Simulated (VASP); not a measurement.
# HfGe (P4/mmm) in VASP: a series of runs, part 2 of 2

VASP 6.6.1. The steps go on from the part before.

**5. Single point, PBE0(alpha)**

Input file POSCAR:

```
HfGe
1.0
    3.2196660000      0.0000000000      0.0000000000
    0.0000000000      3.2196660000      0.0000000000
    0.0000000000      0.0000000000      4.1084277000
Hf Ge
1 1
Direct
    0.5000000000      0.5000000000      0.0000000000
    0.0000000000      0.0000000000      0.0000000000
```

Input file INCAR.step1:

```
ALGO     = Normal         # electronic algorithm
EDIFF    = 1E-5           # SCF threshold, eV
ENCUT    = 520            # plane-wave cutoff, eV
GGA      = PE             # functional
ISIF     = 2              # what is computed and relaxed
ISMEAR   = -1             # smearing method
LASPH    = T              # aspherical terms in the spheres
LCHARG   = F              # write CHGCAR
LREAL    = F              # projectors in reciprocal space
LWAVE    = T              # write WAVECAR
NBANDS   = 19             # bands
NELM     = 60             # most SCF steps
PREC     = Accurate       # precision mode
SIGMA    = 0.05           # smearing width, eV
```

Input file INCAR.step2:

```
AEXX     = 0.2            # exact-exchange fraction
ALGO     = Normal         # electronic algorithm
EDIFF    = 1E-6           # SCF threshold, eV
ENCUT    = 520            # plane-wave cutoff, eV
GGA      = PE             # functional
HFRCUT   = -1           
ISIF     = 2              # what is computed and relaxed
ISMEAR   = -1             # smearing method
ISTART   = 1            
LASPH    = T              # aspherical terms in the spheres
LCHARG   = F              # write CHGCAR
LHFCALC  = T              # exact exchange
LREAL    = F              # projectors in reciprocal space
LWAVE    = F              # write WAVECAR
NBANDS   = 19             # bands
NELM     = 60             # most SCF steps
PREC     = Accurate       # precision mode
PRECFOCK = Fast         
SIGMA    = 0.05           # smearing width, eV
```

Input file KPOINTS:

```
k-points
0
Gamma
  4 4 4
```

Potentials or basis: VASP PAW PBE potentials, release 64 (Hf_pv, Ge_d).

On the command line:

```console
cat potpaw_PBE.64/Hf_pv/POTCAR potpaw_PBE.64/Ge_d/POTCAR > POTCAR
cp INCAR.step1 INCAR
mpirun -np 1 vasp_std > vasp.out
cp INCAR.step2 INCAR
mpirun -np 1 vasp_std > vasp.out
```

Wall time 20 min (1 thread of AMD EPYC, shared host); peak memory 0.13 GiB.

Results (log left out):

```
Free energy            : -13.5133 eV
Pressure               : 59.8 GPa
Band gap on the k mesh : none (metal or under the smearing width)
```

Stress tensor (GPa, compression positive):
```
89.97  0.00  0.00
 0.00 89.97  0.00
 0.00  0.00 -0.67
```

Levels at points of the mesh, in eV from the Fermi level:
| k point | band 9 | band 10 | band 11 | band 12 | band 13 | band 14 | band 15 | band 16 |
| --- | --- | --- | --- | --- | --- | --- | --- | --- |
| (0.00, 0.00, 0.00) | -12.26 | -2.09 | -1.70 | -0.36 | 4.08 | 4.42 | 4.42 | 4.79 |
| (0.50, 0.00, 0.00) | -7.82 | -6.56 | -2.67 | -2.45 | 0.57 | 4.96 | 6.18 | 6.65 |
| (0.50, 0.50, 0.00) | -9.99 | -1.15 | -1.15 | 1.41 | 1.41 | 1.80 | 3.35 | 7.59 |
| (0.00, 0.00, 0.50) | -11.85 | -4.16 | -1.98 | 3.67 | 3.80 | 3.80 | 4.10 | 5.17 |
| (0.50, 0.00, 0.50) | -7.27 | -6.17 | -4.28 | -2.58 | 2.25 | 4.39 | 4.49 | 6.77 |
| (0.50, 0.50, 0.50) | -9.75 | -0.53 | -0.53 | 0.11 | 0.11 | 1.08 | 5.05 | 6.61 |

Caveat: the k mesh is coarse (spacing up to 0.49 Å⁻¹), so the values aren't converged, least of all with exact exchange; the pressure on the cell as given is tens of GPa; the PAW data sets were made with another functional, which shifts forces and pressure a little. The run has no spin-orbit coupling, so splittings on Hf are missing.

**6. Single point, PBE0(alpha)**

POSCAR is that of step 5.

INCAR.step1 is that of step 5.

Changes to INCAR.step2 since step 5:

```diff
@@ -1,2 +1,2 @@
-AEXX     = 0.2            # exact-exchange fraction
+AEXX     = 0.25           # exact-exchange fraction
 ALGO     = Normal         # electronic algorithm
```

KPOINTS is that of step 5.

Potentials or basis: VASP PAW PBE potentials, release 64 (Hf_pv, Ge_d).

On the command line:

```console
cat potpaw_PBE.64/Hf_pv/POTCAR potpaw_PBE.64/Ge_d/POTCAR > POTCAR
cp INCAR.step1 INCAR
mpirun -np 1 vasp_std > vasp.out
cp INCAR.step2 INCAR
mpirun -np 1 vasp_std > vasp.out
```

OUTCAR:

```text
AEXX = 0.25
   EDIFF = 1E-6
   ENCUT = 520
   GGA = PE
   ISIF = 2
   ISMEAR = -1
   ISTART = 1
   LASPH = T
   LHFCALC = T
   LREAL = F
   NELM = 60
   PREC = Accurate
   PRECFOCK = Fast

 ion  position               nearest neighbor table
   1  0.500  0.500  0.000-   2 2.28   2 2.28   2 2.28   2 2.28
   2  0.000  0.000  0.000-   1 2.28   1 2.28   1 2.28   1 2.28

  LATTYP: Found a simple tetragonal cell.
 ALAT       =     3.2196660000
 C/A-ratio  =     1.2760415832

  Lattice vectors:

 A1 = (   3.2196660000,   0.0000000000,   0.0000000000)
 A2 = (   0.0000000000,   3.2196660000,   0.0000000000)
 A3 = (   0.0000000000,   0.0000000000,   4.1084277000)

Analysis of symmetry for initial positions (statically):
=====================================================================
 Subroutine PRICEL returns:
 Original cell was already a primitive cell.

 Routine SETGRP: Setting up the symmetry group for a
 simple tetragonal supercell.

 Subroutine GETGRP returns: Found 16 space group operations
 (whereof 16 operations were pure point group operations)
 out of a pool of 16 trial point group operations.

The static configuration has the point symmetry D_4h.

Analysis of symmetry for dynamics (positions and initial velocities):
=====================================================================
 Subroutine PRICEL returns:
 Original cell was already a primitive cell.

 Routine SETGRP: Setting up the symmetry group for a
 simple tetragonal supercell.

 Subroutine GETGRP returns: Found 16 space group operations
 (whereof 16 operations were pure point group operations)
 out of a pool of 16 trial point group operations.

The dynamic configuration has the point symmetry D_4h.

 Subroutine INISYM returns: Found 16 space group operations
 (whereof 16 operations are pure point group operations),
 and found     1 'primitive' translations

----------------------------------------------------------------------------------------

                                     Primitive cell

  volume of cell :      42.5890

  direct lattice vectors                    reciprocal lattice vectors
     3.219666000  0.000000000  0.000000000     0.310591223  0.000000000  0.000000000
     0.000000000  3.219666000  0.000000000     0.000000000  0.310591223  0.000000000
     0.000000000  0.000000000  4.108427700     0.000000000  0.000000000  0.243402117

  length of vectors
     3.219666000  3.219666000  4.108427700     0.310591223  0.310591223  0.243402117

  position of ions in fractional coordinates (direct lattice)
     0.500000000  0.500000000  0.000000000
     0.000000000  0.000000000  0.000000000

  ion indices of the primitive-cell ions
   primitive index   ion index
                 1           1
                 2           2

----------------------------------------------------------------------------------------

 KPOINTS: k-points

Automatic generation of k-mesh.
 Grid dimensions read from file:
 generate k-points for:    4    4    4

 Generating k-lattice:

  Cartesian coordinates                     Fractional coordinates (reciprocal lattice)
     0.077647806  0.000000000  0.000000000     0.250000000  0.000000000  0.000000000
     0.000000000  0.077647806  0.000000000     0.000000000  0.250000000  0.000000000
     0.000000000  0.000000000  0.060850529     0.000000000  0.000000000  0.250000000

  Length of vectors
     0.077647806  0.077647806  0.060850529

  Shift w.r.t. Gamma in fractional coordinates (k-lattice)
     0.000000000  0.000000000  0.000000000

 Subroutine IBZKPT returns following result:
 ===========================================

 Found     18 irreducible k-points:

 Following reciprocal coordinates:
            Coordinates               Weight
  0.000000  0.000000  0.000000      1.000000
  0.250000  0.000000  0.000000      4.000000
  0.500000  0.000000  0.000000      2.000000
  0.250000  0.250000  0.000000      4.000000
  0.500000  0.250000  0.000000      4.000000
  0.500000  0.500000  0.000000      1.000000
[... 10 lines left out ...]
  0.500000  0.250000  0.500000      4.000000
  0.500000  0.500000  0.500000      1.000000
   k-points           NKPTS =     18   k-points in BZ     NKDIM =     64   number of bands    NBANDS=     19
   number of dos      NEDOS =    301   number of ions     NIONS =      2
   total plane-waves  NPLWV =  18432
   dimension x,y,z NGX =    24 NGY =   24 NGZ =   32
   dimension x,y,z NGXF=    48 NGYF=   48 NGZF=   64
   ions per type =               1   1
   NGX,Y,Z   is equivalent  to a cutoff of  12.39, 12.39, 12.95 a.u.
   NGXF,Y,Z  is equivalent  to a cutoff of  24.78, 24.78, 25.90 a.u.
 SYSTEM =  unknown system
   PREC   = accura    normal or accurate (medium, high low for compatibility)
   ISTART =      1    job   : 0-new  1-cont  2-samecut
   ICHARG =      0    charge: 1-file 2-atom 10-const
   ISPIN  =      1    spin polarized calculation?
   LNONCOLLINEAR =      F non collinear calculations
   LSORBIT =      F    spin-orbit coupling
   LASPH  =      T    aspherical Exc in radial PAW
   ENCUT  =  520.0 eV  38.22 Ry    6.18 a.u.   5.99  5.99  7.64*2*pi/ulx,y,z
   NELM   =     60;   NELMIN=  2; NELMDL=  0     # of ELM steps
   EDIFF  = 0.1E-05   stopping-criterion for ELM
   LREAL  =      F    real-space projection
   EDIFFG = 0.1E-04   stopping-criterion for IOM
   NSW    =      0    number of steps for IOM
   IBRION =     -1    ionic relax: 0-MD 1-quasi-New 2-CG
   NFREE  =      0    steps in history (QN), initial steepest desc. (CG)
   ISIF   =      2    stress and relaxation
   ISYM   =      3    0-nonsym 1-usesym 2-fastsym
   POTIM  = 0.5000    time-step for ionic-motion
   TEBEG  =    0.0;   TEEND  =   0.0 temperature during run
   PSTRESS=    0.0 pullay stress
   NELECT =      24.0000    total number of electrons
   NUPDOWN=      -1.0000    fix difference up-down
   EMIN   =  10.00;   EMAX   =-10.00  energy-range for DOS
   EFERMI =   0.00;   METHOD = LEGACY
   ISMEAR =    -1;   SIGMA  =   0.05  broadening in eV -4-tet -1-fermi 0-gaus
   EFERMI_NEDOS =   21; number of points for ismear=-14 and -15
   IALGO  =     38    algorithm
   IMIX   =      1    mixing-type and parameters
     AMIX     =   0.40;   BMIX     =  1.00
     AMIX_MAG =   1.60;   BMIX_MAG =  1.00
  volume/ion in A,a.u.               =      21.29       143.70
  Fermi-wavevector in a.u.,A,eV,Ry     =   1.352216  2.555318 24.878100  1.828489
  Thomas-Fermi vector in A             =   2.479573
   LORBIT       =      0    0 simple, 1 ext, 2 COOP (PROOUT), +10 PAW based schemes
   GGA     = PE    functional components
   LHFCALC =     T    Hartree Fock is set to
   PRECFOCK=fast      Normal, Fast or Accurate (Low or Medium for compatibility)
   ENCUT4O =  -1.0   cutoff for four orbital integrals eV
   NKREDX  =     1    reduce k-point grid by
   NKREDY  =     1    reduce k-point grid by
   NKREDZ  =     1    reduce k-point grid by
   AEXX    =    0.2500 exact exchange contribution
   HFSCREEN=    0.0000 screening length (either q_TF or 0.3 A-1)
   HFSCREENC=   0.0000 screening length for correlation (either q_TF or 0.3 A-1)
   ENCUTFOCK=  -1.0 apply spherical cutoff to Coloumb kernel
   IVDW    =     0    specifies the selected vdW correction
   LEPSILON=     F    determine dielectric tensor
   LRPA    =     F    only Hartree local field effects (RPA)
 non-spin polarized calculation
  energy-cutoff  :      520.00
  volume of cell :       42.59
 maximum number of plane-waves:      1171
 NGX is ok and might be reduce to    24
  NGX = 14; NGY = 14; NGZ = 18

 number of electron      23.9999991 magnetization

 Free energy of the ion-electron system (eV)
  ---------------------------------------------------
  ext. energy  EPLUGINS =         0.00000000
  ---------------------------------------------------
  free energy    TOTEN  =       -14.32305037 eV

  energy without entropy =      -14.31953324  energy(sigma->0) =      -14.32129180

 E-fermi :   4.6533     XC(G=0):  -8.2481

 val. band max:        4.0033338332   @ k =   0.0000   0.0000   0.0000
 cond. band min:       4.7082875381   @ k =   0.2500   0.2500   0.0000
 fundamental gap:      0.7049537049
 Fermi energy:         4.6533464999

 k-point     1 :       0.0000    0.0000    0.0000
  band No.  band energies     occupation
      1     -28.4065      2.00000
      2     -27.9701      2.00000
      3     -27.9701      2.00000
      4     -22.6581      2.00000
      5     -22.5831      2.00000
      6     -22.5303      2.00000
[... 373 lines left out ...]
      6     -22.4959      2.00000
[... 11 lines left out ...]
     18      12.8962      0.00000
     19      16.3534      0.00000

------------------------ aborting loop because EDIFF is reached ----------------------------------------

  FORCE on cell =-STRESS in cart. coord.  units (eV):
  Direction    XX          YY          ZZ          XY          YZ          ZX
  --------------------------------------------------------------------------------------
  -------------------------------------------------------------------------------------
  Total       24.2394251     24.2394251      0.2109933      0.0000000      0.0000000      0.0000000
  in kB      911.8756232    911.8756232      7.9374675      0.0000000      0.0000000      0.0000000
  external PRESSURE =     610.5629047 kB  Pullay stress =       0.0000000 kB

 VOLUME and BASIS-vectors are now :
 -----------------------------------------------------------------------------
  energy-cutoff  :      520.00
  volume of cell :       42.59
      direct lattice vectors                 reciprocal lattice vectors
     3.219666000  0.000000000  0.000000000     0.310591223  0.000000000  0.000000000
     0.000000000  3.219666000  0.000000000     0.000000000  0.310591223  0.000000000
     0.000000000  0.000000000  4.108427700     0.000000000  0.000000000  0.243402117

 POSITION                                       TOTAL-FORCE (eV/Angst)
 -----------------------------------------------------------------------------------
      1.60983      1.60983      0.00000         0.000000      0.000000      0.000000
      0.00000      0.00000      0.00000         0.000000      0.000000      0.000000
 -----------------------------------------------------------------------------------
    total drift:                                0.000000      0.000000     -0.000004

  FREE ENERGIE OF THE ION-ELECTRON SYSTEM (eV)
  ---------------------------------------------------
  free  energy   TOTEN  =       -14.3230503691 eV

  energy  without entropy=      -14.3195332372  energy(sigma->0) =      -14.32129180
```

Run time: 26 min. Hardware: 1 thread of AMD EPYC, shared host; peak memory 0.13 GiB.

What came out:

```
Free energy            : -14.3231 eV
Pressure               : 61.1 GPa
Band gap on the k mesh : none (metal or under the smearing width)
```

Stress tensor (GPa, compression positive):
```
91.19  0.00  0.00
 0.00 91.19  0.00
 0.00  0.00  0.79
```

Levels at points of the mesh, in eV from the Fermi level:
| k point | band 10 | band 11 | band 12 | band 13 | band 14 | band 15 |
| --- | --- | --- | --- | --- | --- | --- |
| (0.00, 0.00, 0.00) | -2.41 | -2.00 | -0.65 | 4.00 | 4.42 | 4.42 |
| (0.50, 0.00, 0.00) | -7.00 | -3.02 | -2.78 | 0.47 | 4.98 | 6.11 |
| (0.50, 0.50, 0.00) | -1.52 | -1.52 | 1.36 | 1.36 | 1.73 | 3.33 |
| (0.00, 0.00, 0.50) | -4.57 | -2.29 | 3.69 | 3.79 | 3.79 | 4.03 |
| (0.50, 0.00, 0.50) | -6.60 | -4.67 | -2.94 | 2.14 | 4.42 | 4.50 |
| (0.50, 0.50, 0.50) | -0.75 | -0.75 | -0.68 | -0.68 | 0.99 | 5.09 |

Caveat: the k mesh is coarse (spacing up to 0.49 Å⁻¹), so the values aren't converged, least of all with exact exchange; the pressure on the cell as given is tens of GPa; the PAW data sets were made with another functional, which shifts forces and pressure a little. Spin-orbit coupling is left out, which matters for the levels of Hf.

**7. Overview**

```csv
task,level,potentials or basis,spin,cell,k mesh,cutoff (eV),smearing,share of exact exchange,grid for exact exchange (PRECFOCK),exchange at q = 0,mesh quality,gap on the mesh (eV),pressure (GPa)
relaxation of cell and atoms,PBE,"VASP PAW PBE potentials, release 64 (Hf_pv, Ge_d)",off,relaxed,8 × 8 × 7,600,gaussian 0.05 eV,-,-,-,not flagged,none,0.0
relaxation of the atoms,RPBE,"VASP PAW PBE potentials, release 64 (Hf_pv, Ge_d)",off,atoms relaxed,8 × 8 × 7,520,gaussian 0.05 eV,-,-,-,not flagged,none,64.2
single point,LDA,"VASP PAW LDA potentials, release 64 (Hf_pv, Ge_h)","SOC, no magnetisation",cell strained at random at fixed volume,6 × 6 × 5,900,gaussian 0.05 eV,-,-,-,not flagged,-,50.6
single point,PBE0(alpha),"VASP PAW PBE potentials, release 64 (Hf_pv, Ge_d)",off,as given,4 × 4 × 4,520,fermi-dirac 0.05 eV,0.2,Fast,truncated,coarse,none,59.8
single point,PBE0(alpha),"VASP PAW PBE potentials, release 64 (Hf_pv, Ge_d)",off,as given,4 × 4 × 4,520,fermi-dirac 0.05 eV,0.25,Fast,truncated,coarse,none,61.1
```

Caveats: some runs use coarse meshes; the pressure on the cell as given is tens of GPa (some runs); the PAW data sets were made with another functional, which shifts forces and pressure a little (some runs); the relaxation stopped at its first step, so nothing moved (some runs).

Absolute energies hang on the potentials; compare differences alone.
